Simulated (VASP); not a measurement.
OSZICAR of a VASP run on Li$_{3}$N (alpha):

**OSZICAR**
```
       N       E                     dE             d eps       ncg     rms          rms(c)
DAV:   1     0.643076686739E+02    0.64308E+02   -0.73364E+03   616   0.150E+03
DAV:   2    -0.116743723928E+02   -0.75982E+02   -0.70798E+02   889   0.273E+02
DAV:   3    -0.189755891682E+02   -0.73012E+01   -0.72591E+01   883   0.833E+01
DAV:   4    -0.197919364757E+02   -0.81635E+00   -0.81490E+00  1043   0.203E+01
DAV:   5    -0.198042787189E+02   -0.12342E-01   -0.12341E-01   799   0.335E+00    0.984E+00
DAV:   6    -0.158805142312E+02    0.39238E+01   -0.25360E+01   762   0.246E+01    0.452E+00
DAV:   7    -0.157163328366E+02    0.16418E+00   -0.15474E+00   843   0.754E+00    0.228E+00
DAV:   8    -0.156388189844E+02    0.77514E-01   -0.36704E-01   730   0.517E+00    0.116E+00
DAV:   9    -0.156279480480E+02    0.10871E-01   -0.52833E-02   798   0.153E+00    0.336E-01
DAV:  10    -0.156289144226E+02   -0.96637E-03   -0.36065E-03   784   0.387E-01    0.733E-02
DAV:  11    -0.156287952832E+02    0.11914E-03   -0.12529E-03   856   0.184E-01    0.280E-02
DAV:  12    -0.156288089511E+02   -0.13668E-04   -0.10957E-04   774   0.686E-02    0.119E-02
DAV:  13    -0.156288037858E+02    0.51653E-05   -0.23959E-05   820   0.291E-02    0.126E-03
DAV:  14    -0.156288039623E+02   -0.17651E-06   -0.99542E-07   883   0.866E-03    0.106E-03
DAV:  15    -0.156288039854E+02   -0.23115E-07   -0.14664E-07   462   0.233E-03
   1 F= -.15628804E+02 E0= -.15628804E+02  d E =-.147429E-21
```

Problem. Which electronic solver shows in the log?

Solution. It is blocked Davidson (ALGO = Normal, or the opening steps of other solvers). The INCAR had ALGO = Normal.

Problem. Can the final energy be trusted as converged?

Solution. The run converged. It stopped with EDIFF = 1E-7, NELM = 100 (PBE GGA, plane waves, VASP's PBE PAW potentials (set 64)).

The compound is Li3N in the alpha structure. It was relaxed first.
